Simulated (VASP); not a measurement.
All values below come from LDA (Ceperley-Alder, Perdew-Zunger), VASP's LDA PAW potentials (set 64) (plane waves; VASP).

VASP ran on this input.

INCAR:
```
ALGO  =  Normal
EDIFF  =  1E-6
ENCUT  =  300
ISIF  =  2
ISMEAR  =  0
ISPIN  =  2
LASPH  =  .TRUE.
LCHARG  =  .FALSE.
LMAXMIX  =  4
LORBIT  =  11
LREAL  =  .FALSE.
LWAVE  =  .FALSE.
MAGMOM  =  3.0 2*0.0
NELM  =  100
PREC  =  Accurate
SIGMA  =  0.136
SYSTEM  =  CoBr2
```

**KPOINTS**
```
Automatic mesh
0
G
  4 4 3
0 0 0
```

### POSCAR
```
CoBr2
1
    3.6064000000     0.0000000000     0.0000000000
   -1.8032000000     3.1232340000     0.0000000000
    0.0000000000     0.0000000000     5.9976000000
Co Br
1 2
Direct
  0.0075380000   0.0050940000   0.0016320000
  0.3298840000   0.6584350000   0.2494810000
  0.6625780000   0.3364710000   0.7488870000
```

POTCAR, in this order: Co Br (LDA.64 set). Program: vasp_std.

Problem. What will the output report for the number of irreducible k-points (NKPTS), largest plane-wave count, number of space-group operations, FFT grid (NGX, NGY, NGZ)?

Solution. 
```json
{
 "number of irreducible k-points (NKPTS)": "26",
 "largest_plane_wave_count": "803",
 "number_of_space_group_operations": "1",
 "FFT grid (NGX, NGY, NGZ)": "20 × 20 × 36"
}
```

The structure comes from a measured CoBr2 entry of the Crystallography Open Database, whose conditions weren't checked. Its lattice was scaled by 0.98 and not relaxed at this level, and atoms are displaced from their ideal sites.
